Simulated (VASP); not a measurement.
Data:

```
FeO
1.0
    4.33000     2.16500     2.16500
    2.16500     4.33000     2.16500
    2.16500     2.16500     4.33000
Fe O
2 2
Cartesian
  0.00000   0.00000   0.00000
  4.33000   4.33000   4.33000
  2.16500   2.16500   2.16500
  6.49500   6.49500   6.49500
```
Starting moments (μB, in the order of the record's atoms Fe Fe O O): 4.0 -4.0 0.0 0.0.

Level of theory: LDA (Ceperley-Alder, Perdew-Zunger), VASP's LDA PAW potentials (set 64) (plane waves; VASP). Numerical set-up: 400 eV cut-off, 5×5×5 Γ-centred mesh, Fermi-Dirac smearing of 0.010 eV, potentials Fe O.

At this cut-off the stress carries a Pulay error, which pulls relaxed volumes low. Energy and stress use the plane-wave basis of the starting cell.

### Question
The ions, cell shape and volume are relaxed. Predict the relaxed structure.

### Answer

```
FeO
1.0
    4.35845     2.40363     2.40363
    2.40363     4.35845     2.40363
    2.40363     2.40363     4.35845
Fe O
2 2
Direct
  0.00000   0.00000   0.00000
  0.50000   0.50000   0.50000
  0.25000   0.25000   0.25000
  0.75000   0.75000   0.75000
```
Space group R-3m (166), at a tolerance of 0.03 Å. The cell ends with 0.00 μB, on the sites 3.18 -3.18 0.00 0.00 μB.

### Question
How do energy and volume change from the first to the last step?

### Answer
The energy (σ→0) changes by -145.8 meV/atom and the volume by -13.7 %, in 11 ionic steps.

The structure is a typed FeO crystal (Fm-3m). This run relaxes it. It ends in space group R-3m. Symmetry was kept, so distortions that lower it aren't found. The k-mesh is coarse (spacing up to 0.53 per Å, 2π included), so the numbers may not be converged in it. The run is one of a series of settings (EDIFFG = -0.01, IBRION = 2, ISIF = 3, NSW = 50 against the base run), some of them coarse on purpose.
